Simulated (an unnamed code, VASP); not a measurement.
This is a calculation of GaF for the unnamed code.

File input.yaml:

```yaml
crystal:
  lattice:
    - [3.16592, 0.0, 0.0]
    - [0.0, 3.16592, 0.0]
    - [0.0, 0.0, 3.16592]
  atoms:
    - { symbol: Ga, position: [0.0, 0.0, 0.0] }
    - { symbol: F, position: [0.5, 0.5, 0.5] }
hamiltonian:
  xc: pbe
  pseudopotentials: { kind: paw }
kpoints:
  mp_grid: { grid: [8, 8, 8] }
scf:
  occupations: { method: fermi_dirac, width: 0.05 }
output:
  forces: true
  stress: true
  eigenvalues: true
relax:
  f_tol: 0.01
  max_steps: 40
  cell: { stress_tol: 0.05 }
```

Potentials or basis: unnamed-code PAW.

Launch:

```bash
$ dft run input.yaml --threads 2 --pin off --max-ram 5632MiB --backend cpu --events-out ev --progress --plain --runs-dir out
```

Problem. Translate it to VASP 6.6.1. Potentials there: VASP PAW PBE potentials, release 64 (Ga, F).

Solution. As run (the cutoff follows the program's own potentials):

File INCAR:

```
SYSTEM = GaF
  ALGO = Normal
  EDIFF = 1E-7
  EDIFFG = -0.01
  ENCUT = 580
  GGA = PE
  IBRION = 2
  ISIF = 3
  ISMEAR = -1
  LASPH = .True.
  LCHARG = .False.
  LREAL = .False.
  LWAVE = .False.
  NELM = 60
  NSW = 40
  PREC = Accurate
  SIGMA = 0.05
```

Contents of KPOINTS:

```
k-points
0
Gamma
  8 8 8
  0 0 0
```

POSCAR

```
GaF
1.0
    3.1659200000      0.0000000000      0.0000000000
    0.0000000000      3.1659200000      0.0000000000
    0.0000000000      0.0000000000      3.1659200000
Ga F
1 1
Direct
    0.0000000000      0.0000000000      0.0000000000
    0.5000000000      0.5000000000      0.5000000000
```

Potentials or basis: VASP PAW PBE potentials, release 64 (Ga, F).

The run is started by

```console
$ cat potpaw_PBE.64/Ga/POTCAR potpaw_PBE.64/F/POTCAR > POTCAR
$ mpirun -np 1 vasp_std > vasp.out
```

Both were run:

|  | VASP | unnamed code | unnamed code less VASP |
| --- | --- | --- | --- |
| gap on the k mesh at the Fermi level, each at its own relaxed structure (eV) | 0.18 | 0.34 | +0.161 |
| relaxed volume (Å³/atom) | 15.51 | 15.87 | +0.352 |
| relaxed cell length with the largest relative difference (Å) | 3.142 | 3.166 | +0.0236 |
| energy change over the relaxation (meV/atom) | -1 | 0 | +1.1 |

The two sets of potentials don't hold the same shells in valence.

Caveats: the plane-wave basis is chosen anew once the cell has moved, so the energies of steps on either side of that aren't comparable (unnamed code); the pressure holds a Pulay correction of +0.4 GPa for the finite cutoff (unnamed code). A k mesh can miss the band edges. A hybrid or GW would open this gap; PBE tends to underestimate it.

Time and hardware:

- unnamed code: 1.3 s of wall time on 2 threads of an Arm Neoverse V2, started by `dft run input.yaml --threads 2 --pin off --max-ram 5632MiB --backend cpu --events-out ev --progress --plain --runs-dir out`.

Each run was timed once on a shared host, so it is rough. The unnamed code's time covers its whole relaxation, of 2 steps. The unnamed code was a development build.
